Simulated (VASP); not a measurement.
# MgCdS2 (P3m1) in VASP: a series of runs, part 2 of 2

VASP 6.6.1. Earlier steps stand in the parts before.

## Step 3: Relaxation of cell and atoms, PBEsol

This run uses another cell than the first one, of 23.42 Å³/atom, 0.991 times its volume.

INCAR

```
PREC = Accurate ; ENCUT = 600
EDIFF = 1E-6 ; ISMEAR = 0
SIGMA = 0.1 ; LREAL = F
LASPH = T ; NELM = 80
ALGO = Normal ; ISIF = 3
LWAVE = F ; LCHARG = F
GGA = PS ; IBRION = 2
NSW = 100 ; EDIFFG = -0.05
```

KPOINTS

```
regular mesh
0
Gamma
  6 6 2
```

POSCAR

```
MgCdS2
1.0
    4.0550000000      0.0000000000      0.0000000000
   -2.0275000000      3.5117300000      0.0000000000
    0.0000000000      0.0000000000     13.1600000000
Cd Mg S
2 2 4
Direct
    0.3333330000      0.6666670000      0.0000000000
    0.6666670000      0.3333330000      0.2500000000
    0.3333330000      0.6666670000      0.5000000000
    0.6666670000      0.3333330000      0.7500000000
    0.3333330000      0.6666670000      0.1875000000
    0.6666670000      0.3333330000      0.4375000000
    0.3333330000      0.6666670000      0.6875000000
    0.6666670000      0.3333330000      0.9375000000
```

Potentials or basis: VASP PAW PBE potentials, release 64 (Cd, Mg, S).

On the command line:

```console
> cat potpaw_PBE.64/Cd/POTCAR potpaw_PBE.64/Mg/POTCAR potpaw_PBE.64/S/POTCAR > POTCAR
> mpirun -np 1 vasp_std > vasp.out
```

OUTCAR:

```text
PREC = Accurate
   ENCUT = 600
   EDIFF = 1E-6
   ISMEAR = 0
   LREAL = F
   LASPH = T
   NELM = 80
   ISIF = 3
   GGA = PS
   IBRION = 2
   NSW = 100
   EDIFFG = -0.05

 ion  position               nearest neighbor table
   1  0.333  0.667  0.000-   5 2.47   8 2.48   8 2.48   8 2.48
   2  0.667  0.333  0.250-   6 2.47   5 2.48   5 2.48   5 2.48
   3  0.333  0.667  0.500-   7 2.47   6 2.48   6 2.48   6 2.48
   4  0.667  0.333  0.750-   8 2.47   7 2.48   7 2.48   7 2.48
   5  0.333  0.667  0.188-   1 2.47   2 2.48   2 2.48   2 2.48
   6  0.667  0.333  0.438-   2 2.47   3 2.48   3 2.48   3 2.48
   7  0.333  0.667  0.688-   3 2.47   4 2.48   4 2.48   4 2.48
   8  0.667  0.333  0.938-   4 2.47   1 2.48   1 2.48   1 2.48

  LATTYP: Found a hexagonal cell.
[... 192 lines left out ...]
  -------------------------------------------------------------------------------------
  Total        1.0354778      1.0354760      1.5757641      0.0000000     -0.0000000      0.0000000
  in kB        8.8528583      8.8528431     13.4720576      0.0000000     -0.0000000      0.0000000
  external PRESSURE =      10.3925864 kB  Pullay stress =       0.0000000 kB
[... 323 lines left out ...]
--------------------------------------- Ionic step        9  -------------------------------------------

 number of electron      51.9999991 magnetization

 Free energy of the ion-electron system (eV)
  ---------------------------------------------------
  ext. energy  EPLUGINS =         0.00000000
  ---------------------------------------------------
  free energy    TOTEN  =       -31.47458313 eV

  energy without entropy =      -31.47458313  energy(sigma->0) =      -31.47458313

 E-fermi :   1.9115     XC(G=0):  -9.0011

 val. band max:        1.4427300671   @ k =   0.0000   0.0000   0.0000
 cond. band min:       3.2078486515   @ k =   0.0000   0.0000   0.0000
 fundamental gap:      1.7651185843
 Fermi energy:         1.9114728610

 k-point     1 :       0.0000    0.0000    0.0000
  band No.  band energies     occupation
      1     -10.7917      2.00000
      2     -10.5075      2.00000
      3     -10.4433      2.00000
      4      -9.9924      2.00000
      5      -6.1744      2.00000
      6      -6.1744      2.00000
[... 500 lines left out ...]
  FREE ENERGIE OF THE ION-ELECTRON SYSTEM (eV)
  ---------------------------------------------------
  free  energy   TOTEN  =       -31.4745831337 eV

  energy  without entropy=      -31.4745831337  energy(sigma->0) =      -31.47458313

 reached required accuracy - stopping structural energy minimisation
```

OSZICAR:

```text
N       E                     dE             d eps       ncg     rms          rms(c)
DAV:   1     0.352251932981E+03    0.35225E+03   -0.25392E+04   868   0.165E+03
DAV:   2    -0.555430609266E+01   -0.35781E+03   -0.34879E+03  1014   0.334E+02
[... 84 lines left out ...]
DAV:   2    -0.314748230966E+02   -0.28373E-03   -0.80174E-03  1064   0.494E-01    0.111E-01
DAV:   3    -0.314746667000E+02    0.15640E-03   -0.24192E-04  1057   0.110E-01    0.830E-02
DAV:   4    -0.314745812497E+02    0.85450E-04   -0.21859E-04  1058   0.105E-01    0.297E-02
DAV:   5    -0.314745849961E+02   -0.37464E-05   -0.91155E-05  1029   0.534E-02    0.179E-02
DAV:   6    -0.314745839401E+02    0.10560E-05   -0.25107E-06   992   0.960E-03    0.136E-02
DAV:   7    -0.314745831337E+02    0.80645E-06   -0.15713E-06   721   0.748E-03
   9 F= -.31474583E+02 E0= -.31474583E+02  d E =-.127652E-02
```

Run time: 6.8 min. Hardware: 1 thread of AMD EPYC 9R45 (Zen 5), shared host; peak memory 0.36 GiB.

What came out:

| Item | Value |
| --- | --- |
| Free energy | -31.4746 eV |
| Relaxed volume | 23.67 Å³/atom |
| Relaxed cell | a = 4.079 Å, b = 4.079 Å, c = 13.140 Å, α = 90.00°, β = 90.00°, γ = 120.00° |
| Space group after relaxing (to 0.05 Å) | P3m1 (No. 156) |
| Energy gained by relaxing | 9.8 meV/atom |
| Ionic steps | 9 |
| Pressure after relaxing | 0.0 GPa |
| Largest force after relaxing | 0.045 eV/Å |
| Band gap on the k mesh | 1.77 eV, direct |

Forces in eV/Å, atoms in the order of the input:
```
Cd   0.000  0.000 -0.008
Cd   0.000  0.000  0.011
Mg   0.000  0.000  0.026
Mg   0.000  0.000 -0.014
S    0.000  0.000  0.002
S    0.000  0.000 -0.045
S    0.000  0.000 -0.015
S    0.000  0.000  0.043
```

Step by step:
| step | energy change (eV) | largest force (eV/Å) | pressure (GPa) | volume (Å³) |
| --- | --- | --- | --- | --- |
| 1 | 0.0000 | 0.6821 | 1.04 | 187.40 |
| 2 | -0.0340 | 0.2805 | -0.39 | 191.55 |
| 3 | -0.0343 | 0.2508 | -0.53 | 191.95 |
| 4 | -0.0495 | 0.2077 | -0.26 | 190.94 |
| 5 | -0.0621 | 0.2888 | 0.41 | 188.46 |
| 6 | -0.0718 | 0.1918 | 0.23 | 188.87 |
| 7 | -0.0768 | 0.1252 | -0.03 | 189.52 |
| 8 | -0.0769 | 0.1278 | -0.01 | 189.45 |
| 9 | -0.0782 | 0.0454 | 0.04 | 189.37 |

Final structure:
```yaml
crystal:
  lattice:
    - [4.07929, 0.00000, 0.00000]
    - [-2.03964, 3.53276, 0.00000]
    - [0.00000, 0.00000, 13.14037]
  atoms:
    - { symbol: Cd, position: [0.33333, 0.66667, 0.99578] }
    - { symbol: Cd, position: [0.66667, 0.33333, 0.25512] }
    - { symbol: Mg, position: [0.33333, 0.66667, 0.50206] }
    - { symbol: Mg, position: [0.66667, 0.33333, 0.74293] }
    - { symbol: S, position: [0.33333, 0.66667, 0.18852] }
    - { symbol: S, position: [0.66667, 0.33333, 0.44809] }
    - { symbol: S, position: [0.33333, 0.66667, 0.68827] }
    - { symbol: S, position: [0.66667, 0.33333, 0.92924] }
```

Caveat: the PAW data sets were made with another functional, which shifts forces and pressure a little; the relaxation stopped at a loose force limit of 0.05 eV/Å, so its end isn't a converged minimum.
